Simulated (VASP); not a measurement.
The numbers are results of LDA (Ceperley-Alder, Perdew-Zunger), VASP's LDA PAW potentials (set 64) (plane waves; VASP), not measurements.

VASP ran on this input.

**POSCAR**
```
NbO
1.0
  4.2103000000   0.0000000000   0.0000000000
  0.0000000000   4.2103000000   0.0000000000
  0.0000000000   0.0000000000   4.2103000000
Nb O
3 3
Direct
  0.0000000000   0.5000000000   0.5000000000
  0.5000000000   0.0000000000   0.5000000000
  0.5000000000   0.5000000000   0.0000000000
  0.5000000000   0.0000000000   0.0000000000
  0.0000000000   0.5000000000   0.0000000000
  0.0000000000   0.0000000000   0.5000000000
```

KPOINTS_OPT:
```
k-points along high-symmetry lines
10
Line-mode
Reciprocal
  0.000000   0.000000   0.000000 ! GAMMA
  0.000000   0.500000   0.000000 ! X

  0.000000   0.500000   0.000000 ! X
  0.500000   0.500000   0.000000 ! M

  0.500000   0.500000   0.000000 ! M
  0.000000   0.000000   0.000000 ! GAMMA

  0.000000   0.000000   0.000000 ! GAMMA
  0.500000   0.500000   0.500000 ! R

  0.500000   0.500000   0.500000 ! R
  0.000000   0.500000   0.000000 ! X

  0.500000   0.500000   0.500000 ! R
  0.500000   0.500000   0.000000 ! M
```

**KPOINTS**
```
Automatic mesh
0
Gamma
4 4 4
0 0 0
```

INCAR:
```
# general
SYSTEM  = NbO
PREC    = Accurate
ENCUT   = 400
LREAL   = .FALSE.
LASPH   = .TRUE.

# electronic loop
EDIFF   = 1E-6
NELM    = 100
ALGO    = Normal
LMAXMIX = 4

# smearing
ISMEAR  = 0
SIGMA   = 0.2

# ions
ISIF    = 2

# output
LWAVE   = .FALSE.
LCHARG  = .FALSE.
```

POTCAR, in this order: Nb_sv O (LDA.64 set). Program: vasp_std.

At this cut-off the stress carries a Pulay error, which pulls relaxed volumes low.

Predict the energy per atom (σ→0), pressure, band gap (over mesh and band path).

```json
{
  "energy per atom (σ→0)": "-10.665 eV/atom",
  "band gap (over mesh and band path)": "none (metal, semimetal or under 0.01 eV)",
  "pressure": "-12.84 GPa"
}
```

OSZICAR:
```
...
DAV:  15    -0.640221770997E+02   -0.47604E-07   -0.27623E-07   592   0.430E-03
   1 F= -.64022177E+02 E0= -.63990378E+02  d E =-.635978E-01
       N       E                     dE             ncg
       N       E                     dE             ncg
       N       E                     dE             ncg
       N       E                     dE             ncg
       N       E                     dE             ncg
       N       E                     dE             ncg
```

The structure comes from a measured NbO entry (Pm-3m) of the Crystallography Open Database, whose conditions weren't checked. The cell was not relaxed at this level. The k-mesh is coarse (spacing up to 0.37 per Å, 2π included), so the numbers may not be converged in it. The electron count is odd and the run is not spin-polarised, which forces a metal.
